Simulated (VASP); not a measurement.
Data:

```yaml
crystal:
  lattice:
    - [2.72794, 0.00000, 0.02728]
    - [0.00000, 2.72794, 0.00000]
    - [0.03757, 0.00000, 3.75704]
  atoms:
    - { symbol: Fe, position: [0.00000, 0.00000, 0.00000], spin: 2.9 }
    - { symbol: Pt, position: [0.50000, 0.50000, 0.50000], spin: 0.3 }
```

Calculation: PBE GGA, VASP's PBE PAW potentials (set 64) (plane waves; VASP). Numerical set-up: 480 eV cut-off, 12×12×10 Γ-centred mesh, first-order Methfessel-Paxton smearing of 0.10 eV, potentials Fe Pt.

Give the stress tensor in GPa (positive for a compressed cell).

```
 0.53   0.00  -2.08
 0.00   0.53   0.00
-2.08   0.00   0.35
```
The pressure is its mean diagonal, 0.47 GPa.

The compound is FePt in the L1_0 structure. This cell was strained or had an atom moved on purpose.
